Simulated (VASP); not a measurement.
# WSeS in VASP: notebook

The runs below take WSeS through relaxation of cell and atoms, with PBE+D3(BJ), LDA.

Everything below comes from runs of VASP 6.6.1. Logs are shortened: lines on timing, memory, paths and dates and some standing lists are left out, and cuts for length are marked.

## Step 1: The slab as given

The cell holds a slab with vacuum, 3 atoms: a = 3.223 Å, b = 3.223 Å, c = 21.321 Å, α = 90.00°, β = 90.00°, γ = 120.00°.

The cell was built by a generator and needn't be a form met in nature.

## Step 2: Relaxation of cell and atoms, PBE+D3(BJ)

Contents of INCAR:

```
SYSTEM = WSeS
PREC = Accurate ; ENCUT = 600
EDIFF = 1E-7 ; ISMEAR = 0
SIGMA = 0.03 ; LREAL = .False.
LASPH = .True. ; NELM = 80
ALGO = Normal ; ISIF = 3
LWAVE = .False. ; LCHARG = .False.
GGA = PE ; IVDW = 12
IBRION = 2 ; NSW = 90
EDIFFG = -0.005 ; LATTICE_CONSTRAINTS = .TRUE. .TRUE. .FALSE.
```

Contents of KPOINTS:

```
regular mesh
0
Gamma
  12 12 1
  0 0 0
```

Contents of POSCAR:

```
WSeS                                    
1.0
    3.2228392444      0.0000000000      0.0000000000
   -1.6114196222      2.7910606601      0.0000000000
    0.0000000000      0.0000000000     21.3211447300
  W               S               Se            
     1     1     1
Direct
     0.0000000000000000    1.0000000000000000    0.5027952916379210
     0.3333333300000021    0.6666666699999979    0.5751123372098234
     0.3333333300000021    0.6666666699999979    0.4220923711522556
```

Potentials or basis: VASP PAW PBE potentials, release 64 (W_sv, S, Se).

Launch:

```console
> cat potpaw_PBE.64/W_sv/POTCAR potpaw_PBE.64/S/POTCAR potpaw_PBE.64/Se/POTCAR > POTCAR
> mpirun -np 1 vasp_std > vasp.out
```

OUTCAR:

```text
SYSTEM = WSeS
   PREC = Accurate
   ENCUT = 600
   EDIFF = 1E-7
   ISMEAR = 0
   LREAL = .False.
   LASPH = .True.
   NELM = 80
   ISIF = 3
   GGA = PE
   IVDW = 12
   IBRION = 2
   NSW = 90
   EDIFFG = -0.005
 IVDW          = 12

 ion  position               nearest neighbor table
   1  0.000  0.000  0.503-   2 2.42   2 2.42   2 2.42   3 2.53   3 2.53   3 2.53
   2  0.333  0.667  0.575-   1 2.42   1 2.42   1 2.42
   3  0.333  0.667  0.422-   1 2.53   1 2.53   1 2.53

  LATTYP: Found a hexagonal cell.
 ALAT       =     3.2228392444
 C/A-ratio  =     6.6156401586

  Lattice vectors:

 A1 = (   3.2228392444,   0.0000000000,   0.0000000000)
 A2 = (  -1.6114196222,   2.7910606601,   0.0000000000)
 A3 = (   0.0000000000,   0.0000000000,  21.3211447300)

Analysis of symmetry for initial positions (statically):
=====================================================================
 Subroutine PRICEL returns:
 Original cell was already a primitive cell.

 Routine SETGRP: Setting up the symmetry group for a
 hexagonal supercell.

 Subroutine GETGRP returns: Found  6 space group operations
 (whereof  6 operations were pure point group operations)
 out of a pool of 24 trial point group operations.

The static configuration has the point symmetry C_3v.

Analysis of symmetry for dynamics (positions and initial velocities):
=====================================================================
 Subroutine PRICEL returns:
 Original cell was already a primitive cell.

 Routine SETGRP: Setting up the symmetry group for a
 hexagonal supercell.

 Subroutine GETGRP returns: Found  6 space group operations
 (whereof  6 operations were pure point group operations)
 out of a pool of 24 trial point group operations.

The dynamic configuration has the point symmetry C_3v.

 Subroutine INISYM returns: Found  6 space group operations
 (whereof  6 operations are pure point group operations),
 and found     1 'primitive' translations

----------------------------------------------------------------------------------------

                                     Primitive cell

  volume of cell :     191.7867

[... 81 lines left out ...]
   LASPH  =      T    aspherical Exc in radial PAW
   ENCUT  =  600.0 eV  44.10 Ry    6.64 a.u.   6.44  6.44 42.58*2*pi/ulx,y,z
   NELM   =     80;   NELMIN=  2; NELMDL= -5     # of ELM steps
   EDIFF  = 0.1E-06   stopping-criterion for ELM
   LREAL  =      F    real-space projection
   EDIFFG = -.5E-02   stopping-criterion for IOM
   NSW    =     90    number of steps for IOM
   IBRION =      2    ionic relax: 0-MD 1-quasi-New 2-CG
   NFREE  =      1    steps in history (QN), initial steepest desc. (CG)
   ISIF   =      3    stress and relaxation
   ISYM   =      2    0-nonsym 1-usesym 2-fastsym
   POTIM  = 0.5000    time-step for ionic-motion
   TEBEG  =    0.0;   TEEND  =   0.0 temperature during run
   PSTRESS=    0.0 pullay stress
   NELECT =      26.0000    total number of electrons
   NUPDOWN=      -1.0000    fix difference up-down
   EMIN   =  10.00;   EMAX   =-10.00  energy-range for DOS
   EFERMI =   0.00;   METHOD = LEGACY
   ISMEAR =     0;   SIGMA  =   0.03  broadening in eV -4-tet -1-fermi 0-gaus
   EFERMI_NEDOS =   21; number of points for ismear=-14 and -15
   IALGO  =     38    algorithm
   IMIX   =      4    mixing-type and parameters
     AMIX     =   0.40;   BMIX     =  1.00
     AMIX_MAG =   1.60;   BMIX_MAG =  1.00
  volume/ion in A,a.u.               =      63.93       431.41
  Fermi-wavevector in a.u.,A,eV,Ry     =   0.840994  1.589249  9.623015  0.707272
  Thomas-Fermi vector in A             =   1.955467
   LORBIT       =      0    0 simple, 1 ext, 2 COOP (PROOUT), +10 PAW based schemes
   GGA     = PE    functional components
   LHFCALC =     F    Hartree Fock is set to
   AEXX    =    0.0000 exact exchange contribution
   IVDW    =    12    specifies the selected vdW correction
   LEPSILON=     F    determine dielectric tensor
   LRPA    =     F    only Hartree local field effects (RPA)
 conjugate gradient relaxation of ions
 non-spin polarized calculation
 Gauss-broadening in eV      SIGMA  =   0.03
  energy-cutoff  :      600.00
  volume of cell :      191.79
 maximum number of plane-waves:      6447
 NGX is ok and might be reduce to    28
   NGX = 13   NGY = 13   NGZ = 85

 number of electron      25.9999998 magnetization

 Free energy of the ion-electron system (eV)
  ---------------------------------------------------
  ext. energy  EPLUGINS =         0.00000000
  ---------------------------------------------------
  free energy    TOTEN  =       -22.61081783 eV

  energy without entropy =      -22.61081783  energy(sigma->0) =      -22.61081783

 E-fermi :  -1.7582     XC(G=0):  -3.7173

 val. band max:       -1.8906527367   @ k =   0.3333   0.3333   0.0000
 cond. band min:      -0.0993859866   @ k =   0.1667   0.1667   0.0000
 fundamental gap:      1.7912667501
 Fermi energy:        -1.7581725229

 k-point     1 :       0.0000    0.0000    0.0000
  band No.  band energies     occupation
      1     -75.8871      2.00000
      2     -40.1363      2.00000
      3     -39.9811      2.00000
      4     -39.9811      2.00000
      5     -16.7191      2.00000
      6     -15.2268      2.00000
[... 357 lines left out ...]
      4     -40.0753      2.00000
      5     -14.2835      2.00000
      6     -14.1440      2.00000
[... 9 lines left out ...]
     16       1.9177      0.00000
     17       3.4376      0.00000

------------------------ aborting loop because EDIFF is reached ----------------------------------------

 Edisp (eV)   -0.97132

 E8    (eV) :    -0.4493

  FORCE on cell =-STRESS in cart. coord.  units (eV):
  Direction    XX          YY          ZZ          XY          YZ          ZX
  --------------------------------------------------------------------------------------
  -------------------------------------------------------------------------------------
  Total      -0.01419    -0.01419    -0.00932     0.00000    -0.00000     0.00000
  in kB      -0.11857    -0.11857    -0.07783     0.00000    -0.00000     0.00000
  external pressure =       -0.10 kB  Pullay stress =        0.00 kB

 VOLUME and BASIS-vectors are now :
 -----------------------------------------------------------------------------
  energy-cutoff  :      600.00
  volume of cell :      191.79
      direct lattice vectors                 reciprocal lattice vectors
     3.222839244  0.000000000  0.000000000     0.310285411  0.179143366  0.000000000
    -1.611419622  2.791060660  0.000000000     0.000000000  0.358286731  0.000000000
     0.000000000  0.000000000 21.321144730     0.000000000  0.000000000  0.046901797

 POSITION                                       TOTAL-FORCE (eV/Angst)
 -----------------------------------------------------------------------------------
      0.00000      0.00000     10.72017         0.000000      0.000000     -0.002282
     -0.00000      1.86071     12.26205        -0.000000      0.000000      0.002627
     -0.00000      1.86071      8.99949         0.000000      0.000000     -0.000345
 -----------------------------------------------------------------------------------
    total drift:                                0.000013     -0.000008      0.000021

  FREE ENERGIE OF THE ION-ELECTRON SYSTEM (eV)
  ---------------------------------------------------
  free  energy   TOTEN  =       -23.5821346958 eV

  energy  without entropy=      -23.5821346958  energy(sigma->0) =      -23.58213470

 reached required accuracy - stopping structural energy minimisation
```

OSZICAR:

```text
N       E                     dE             d eps       ncg     rms          rms(c)
DAV:   1     0.196849158937E+03    0.19685E+03   -0.14381E+04   806   0.137E+03
DAV:   2    -0.764309561386E+01   -0.20449E+03   -0.20052E+03   869   0.274E+02
DAV:   3    -0.235472893013E+02   -0.15904E+02   -0.15867E+02   905   0.778E+01
[... 17 lines left out ...]
DAV:  21    -0.226108163220E+02   -0.54025E-06   -0.44174E-08   581   0.543E-04    0.190E-04
DAV:  22    -0.226108170811E+02   -0.75910E-06   -0.14528E-08   540   0.341E-04    0.286E-04
DAV:  23    -0.226108176152E+02   -0.53411E-06   -0.12232E-08   545   0.292E-04    0.893E-05
DAV:  24    -0.226108177506E+02   -0.13543E-06   -0.11628E-09   445   0.103E-04    0.699E-05
DAV:  25    -0.226108178314E+02   -0.80843E-07   -0.83326E-10   389   0.816E-05
   1 F= -.23582135E+02 E0= -.23582135E+02  d E =-.235821E+02
```

CONTCAR:

```text
WSeS
   1.00000000000000
     3.2228392443999998    0.0000000000000000    0.0000000000000000
    -1.6114196221999999    2.7910606600999999    0.0000000000000000
     0.0000000000000000    0.0000000000000000   21.3211447300000003
  W               S               Se
     1     1     1
Direct
     0.0000000000000000    0.0000000000000000    0.5027952916379235
     0.3333333300000021    0.6666666699999979    0.5751123372098235
     0.3333333300000021    0.6666666699999979    0.4220923711522531

  0.00000000E+00  0.00000000E+00  0.00000000E+00
  0.00000000E+00  0.00000000E+00  0.00000000E+00
  0.00000000E+00  0.00000000E+00  0.00000000E+00
```

It took 70 s on 1 thread of Intel Xeon 6975P-C (Granite Rapids), shared host; peak memory 0.42 GiB.

Results:

| Quantity | Value |
| --- | --- |
| Free energy | -23.5821 eV |
| Band gap on the k mesh | 1.79 eV, indirect (least direct gap 1.81 eV) |
| Dispersion energy per atom | -0.324 eV |

Forces on the atoms (eV/Å):
```
W    0.000  0.000 -0.002
S    0.000  0.000  0.003
Se   0.000  0.000  0.000
```

Final structure:
```cif
data_structure
_symmetry_space_group_name_H-M 'P 1'
_symmetry_Int_Tables_number 1
_cell_length_a 3.2228
_cell_length_b 3.2228
_cell_length_c 21.3211
_cell_angle_alpha 90.000
_cell_angle_beta 90.000
_cell_angle_gamma 120.000
_cell_volume 191.79
loop_
_atom_site_label
_atom_site_type_symbol
_atom_site_fract_x
_atom_site_fract_y
_atom_site_fract_z
_atom_site_occupancy
W1 W 0.00000 0.00000 0.50280 1
S1 S 0.33333 0.66667 0.57511 1
Se1 Se 0.33333 0.66667 0.42209 1
```

Caveat: the relaxation stopped at its first step, so nothing moved; spin-orbit coupling is left out, which moves the levels of the heavy elements. A hybrid or GW would open this gap; PBE tends to underestimate it.

## Step 3: Relaxation of cell and atoms, LDA

This run uses another cell than the first one, of 77.02 Å³/atom, 1.205 times its volume.

Contents of INCAR:

```
SYSTEM = WSeS
PREC = Accurate ; ENCUT = 600
EDIFF = 1E-6 ; ISMEAR = 0
SIGMA = 0.03 ; LREAL = .False.
LASPH = .True. ; NELM = 80
ALGO = Normal ; ISIF = 3
LWAVE = .False. ; LCHARG = .False.
GGA = CA ; IBRION = 2
NSW = 90 ; EDIFFG = -0.01
LATTICE_CONSTRAINTS = .TRUE. .TRUE. .FALSE.
```

KPOINTS is that of step 2.

Contents of POSCAR:

```
WSeS
1.0
    3.5375667200      0.0000000000      0.0000000000
   -1.7687833600      3.0636226500      0.0000000000
    0.0000000000      0.0000000000     21.3211447300
W S Se
1 1 1
Direct
    0.0000000000      0.0000000000      0.5000000000
    0.3333333300      0.6666666700      0.5778838300
    0.3333333300      0.6666666700      0.4221161700
```

Potentials or basis: VASP PAW LDA potentials, release 64 (W_sv, S, Se).

Launch:

```console
> cat potpaw_LDA.64/W_sv/POTCAR potpaw_LDA.64/S/POTCAR potpaw_LDA.64/Se/POTCAR > POTCAR
> mpirun -np 1 vasp_std > vasp.out
```

OUTCAR:

```text
SYSTEM = WSeS
   PREC = Accurate
   ENCUT = 600
   EDIFF = 1E-6
   ISMEAR = 0
   LREAL = .False.
   LASPH = .True.
   NELM = 80
   ISIF = 3
   GGA = CA
   IBRION = 2
   NSW = 90
   EDIFFG = -0.01

 ion  position               nearest neighbor table
   1  0.000  0.000  0.500-   2 2.63   3 2.63   2 2.63   3 2.63   2 2.63   3 2.63
   2  0.333  0.667  0.578-   1 2.63   1 2.63   1 2.63
   3  0.333  0.667  0.422-   1 2.63   1 2.63   1 2.63

  LATTYP: Found a hexagonal cell.
 ALAT       =     3.5375667200
 C/A-ratio  =     6.0270650471

  Lattice vectors:

 A1 = (   3.5375667200,   0.0000000000,   0.0000000000)
 A2 = (  -1.7687833600,   3.0636226500,   0.0000000000)
 A3 = (   0.0000000000,   0.0000000000,  21.3211447300)

Analysis of symmetry for initial positions (statically):
=====================================================================
 Subroutine PRICEL returns:
 Original cell was already a primitive cell.

 Routine SETGRP: Setting up the symmetry group for a
 hexagonal supercell.
[... 163 lines left out ...]
  free energy    TOTEN  =       -23.72424973 eV

  energy without entropy =      -23.72424973  energy(sigma->0) =      -23.72424973

------------------------ aborting loop because EDIFF is reached ----------------------------------------

  FORCE on cell =-STRESS in cart. coord.  units (eV):
  Direction    XX          YY          ZZ          XY          YZ          ZX
  --------------------------------------------------------------------------------------
  -------------------------------------------------------------------------------------
  Total      -10.3094539    -10.3094539     -7.5499428     -0.0000000      0.0000000      0.0000000
  in kB      -71.4818549    -71.4818550    -52.3484484     -0.0000000      0.0000000      0.0000000
  external PRESSURE =     -65.1040528 kB  Pullay stress =       0.0000000 kB
[... 92 lines left out ...]
  FREE ENERGIE OF THE ION-ELECTRON SYSTEM (eV)
  ---------------------------------------------------
  free  energy   TOTEN  =       -25.0979764669 eV

  energy  without entropy=      -25.0979764669  energy(sigma->0) =      -25.09797647

[... ionic steps 4 to 11 ...]

--------------------------------------- Ionic step       12  -------------------------------------------

 number of electron      26.0000000 magnetization

------------------------ aborting loop because EDIFF is reached ----------------------------------------
[... 69 lines left out ...]
--------------------------------------- Ionic step       14  -------------------------------------------

 number of electron      26.0000000 magnetization

 Free energy of the ion-electron system (eV)
  ---------------------------------------------------
  ext. energy  EPLUGINS =         0.00000000
  ---------------------------------------------------
  free energy    TOTEN  =       -25.11350781 eV

  energy without entropy =      -25.11350781  energy(sigma->0) =      -25.11350781

 E-fermi :  -1.7426     XC(G=0):  -3.8167

 val. band max:       -2.0614614711   @ k =   0.3333   0.3333   0.0000
 cond. band min:      -0.2353657336   @ k =   0.1667   0.1667   0.0000
 fundamental gap:      1.8260957375
 Fermi energy:        -1.7426242272

 k-point     1 :       0.0000    0.0000    0.0000
  band No.  band energies     occupation
      1     -75.4978      2.00000
      2     -40.0532      2.00000
      3     -39.8533      2.00000
      4     -39.8533      2.00000
      5     -17.0109      2.00000
      6     -15.3945      2.00000
[... 399 lines left out ...]
  FREE ENERGIE OF THE ION-ELECTRON SYSTEM (eV)
  ---------------------------------------------------
  free  energy   TOTEN  =       -25.1135078142 eV

  energy  without entropy=      -25.1135078142  energy(sigma->0) =      -25.11350781

 reached required accuracy - stopping structural energy minimisation
```

CONTCAR:

```text
WSeS
   1.00000000000000
     3.1889297400033714   -0.0000000000000000    0.0000000000000000
    -1.5944648700016857    2.7616941677680300    0.0000000000000000
     0.0000000000000000    0.0000000000000000   21.3211447300000003
  W               S               Se
     1     1     1
Direct
     0.0000000000000000    0.0000000000000000    0.5027373379091616
     0.3333333300000021    0.6666666699999979    0.5743850990513363
     0.3333333300000021    0.6666666699999979    0.4228775630395022

  0.00000000E+00  0.00000000E+00  0.00000000E+00
  0.00000000E+00  0.00000000E+00  0.00000000E+00
  0.00000000E+00  0.00000000E+00  0.00000000E+00
```

It took 5.8 min on 1 thread of Intel Xeon 6975P-C (Granite Rapids), shared host; peak memory 0.37 GiB.

Results:

* Free energy: -25.1135 eV
* Relaxed volume: 62.59 Å³/atom
* Relaxed cell: a = 3.189 Å, b = 3.189 Å, c = 21.321 Å, α = 90.00°, β = 90.00°, γ = 120.00°
* Space group after relaxing (to 0.05 Å): P3m1 (No. 156)
* Energy gained by relaxing: 463.1 meV/atom
* Ionic steps: 14
* Largest force after relaxing: 0.005 eV/Å
* Band gap on the k mesh: 1.83 eV, indirect (least direct gap 1.88 eV)

Forces in eV/Å, atoms in the order of the input:
```
W    0.000  0.000  0.003
S    0.000  0.000  0.002
Se   0.000  0.000 -0.005
```

The path:
```
step  energy change (eV)  largest force (eV/Å)  pressure (GPa)  volume (Å³)
   1              0.0000                3.0385           -6.51       231.07
   2             -0.1145                4.8352           13.62       160.81
   3             -1.3737                0.8138           -0.08       190.31
   4             -1.3756                0.7723            0.21       189.30
   5             -1.3755                0.7382            0.44       188.51
   6             -1.3747                0.9364            0.16       188.16
   7             -1.3864                0.2704            0.28       188.33
   8             -1.3883                0.0121           -0.19       189.04
   9             -1.3884                0.0473           -0.09       188.89
  10             -1.3892                0.0386           -0.01       188.04
  11             -1.3892                0.0482            0.00       187.88
  12             -1.3892                0.0509            0.00       187.83
  13             -1.3892                0.0394            0.01       187.72
  14             -1.3893                0.0048            0.01       187.77
```

Final structure:
```
W S Se
1.0
     3.18893    0.00000    0.00000
    -1.59446    2.76169    0.00000
     0.00000    0.00000   21.32114
W S Se
1 1 1
Direct
  0.00000 0.00000 0.50274
  0.33333 0.66667 0.57439
  0.33333 0.66667 0.42288
```

Caveat: the volume moved by over 15 % at a fixed basis, so the end points are rough; spin-orbit coupling is left out, which moves the levels of the heavy elements.

## Step 4: Relaxation of cell and atoms, LDA

This run uses another cell than the first one, of 62.59 Å³/atom, 0.979 times its volume.

Contents of INCAR:

```
SYSTEM = WSeS
PREC = Accurate ; ENCUT = 600
EDIFF = 1E-7 ; ISMEAR = 0
SIGMA = 0.03 ; LREAL = .False.
LASPH = .True. ; NELM = 80
ALGO = Normal ; ISIF = 3
LWAVE = .False. ; LCHARG = .False.
GGA = CA ; IBRION = 2
NSW = 90 ; EDIFFG = -0.005
LATTICE_CONSTRAINTS = .TRUE. .TRUE. .FALSE.
```

KPOINTS is that of step 3.

Contents of POSCAR:

```
WSeS                                    
1.0
    3.1889297400     -0.0000000000      0.0000000000
   -1.5944648700      2.7616941678      0.0000000000
    0.0000000000      0.0000000000     21.3211447300
  W               S               Se            
     1     1     1
Direct
     0.0000000000000000    0.0000000000000000    0.5027373379091616
     0.3333333300000021    0.6666666699999979    0.5743850990513363
     0.3333333300000021    0.6666666699999979    0.4228775630395022
```

Launch:

```console
> cat potpaw_LDA.64/W_sv/POTCAR potpaw_LDA.64/S/POTCAR potpaw_LDA.64/Se/POTCAR > POTCAR
> mpirun -np 1 vasp_std > vasp.out
```

Run time: 1.8 min. Hardware: 1 thread of Intel Xeon 6975P-C (Granite Rapids), shared host; peak memory 0.35 GiB.

It converged, with:

- Free energy: -25.1126 eV
- Relaxed volume: 62.60 Å³/atom
- Relaxed cell: a = 3.189 Å, b = 3.189 Å, c = 21.321 Å, α = 90.00°, β = 90.00°, γ = 120.00°
- Space group after relaxing (to 0.05 Å): P3m1 (No. 156)
- Energy gained by relaxing: 0.0 meV/atom
- Ionic steps: 3
- Band gap on the k mesh: 1.83 eV, indirect (least direct gap 1.88 eV)

Final structure:
```xyz
3
Lattice="3.1893 0.0000 0.0000 -1.5946 2.7620 0.0000 0.0000 0.0000 21.3211" Properties=species:S:1:pos:R:3 pbc="T T T"
W     0.0000    0.0000   10.7190
S     0.0000    1.8413   12.2466
Se    0.0000    1.8413    9.0161
```

Levels at points of the mesh, in eV from the valence-band top:
```csv
k point,band 11,band 12,band 13,band 14,band 15,band 16
"(0.00, 0.00, 0.00)",-1.21,-1.21,-0.16,3.10,3.10,3.39
"(0.50, 0.00, 0.00)",-2.15,-0.90,-0.87,2.84,3.12,3.96
```

Caveat: spin-orbit coupling is left out, which moves the levels of the heavy elements.
